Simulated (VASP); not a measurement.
The cell holds one AuAl2 (fluorite) (111) slab, with vacuum along c, ions free to move until forces fall under 0.03 eV/Å, no reconstruction beyond this cell, dipole correction on.

Consider the following.

```xyz
15
Lattice="4.2826 0.0000 0.0000 -2.1413 3.7088 0.0000 0.0000 0.0000 32.6246" Properties=species:S:1:pos:R:3 pbc="T T T"
Al    -2.1413     3.7088     8.5331
Al     2.1413     1.2363    11.9048
Al     0.0000     2.4725    10.1716
Al     0.0000     2.4725    15.4408
Al     0.0000     0.0000    13.6600
Al    -2.1413     3.7088    18.9646
Al     2.1413     1.2363    17.1838
Al     2.1413     1.2363    22.4530
Al     0.0000     2.4725    20.7198
Al     0.0000     0.0000    24.0914
Au     2.1413     1.2363     9.2726
Au     0.0000     2.4725    12.8247
Au     0.0000     0.0000    16.3123
Au     2.1413     1.2363    19.7999
Au     0.0000     2.4725    23.3520
```

All values below come from PBE GGA, VASP's PBE PAW potentials (set 64) (plane waves; VASP). Settings: 400 eV cut-off, 8×8×1 Γ-centred mesh, first-order Methfessel-Paxton smearing of 0.10 eV, potentials Al Au.

Slab and bulk use different k-meshes, so the surface energy is good to a few per cent at best. Unless said otherwise, spin-orbit coupling is left out, though it shifts the bands of the heavy elements here.

Q: Predict its surface energy, work function, band gap (on the k-mesh).

A: 
```yaml
surface_energy: 65 meV/Å²
work_function: 4.38 eV
band gap (on the k-mesh): none (metal, semimetal or under 0.01 eV)
```

The cell is a thin slab with vacuum, built from AuAl2 (fluorite): (111) face.
